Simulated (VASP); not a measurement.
CaF2 (fluorite): the LDA mean ε∞ (DFPT) against the volume, with the cell scaled uniformly; LDA's own equilibrium is at 12.673 Å³/atom. VASP (PAW), 520 eV cut-off, 9×9×9 Γ-centred mesh, Gaussian smearing of 0.010 eV, potentials Ca_sv F.  Fit the value as a straight line in ln V.

```tsv
V (Å³/atom)	LDA mean ε∞ (DFPT)
11.532	2.43
11.913	2.40
12.293	2.38
12.673	2.36
13.053	2.34
13.433	2.32
```

Problem. Fit the rows as the text says and predict the value at 11.152.

Solution. The slope against ln V is -0.70. The line misses the rows by up to 0.00 and gives 2.45 at 11.152. The run gave 2.45, +0.00 from the line.

Left out are failed runs and those whose mesh is unfit for this quantity.

The compound is CaF2 in the fluorite structure.
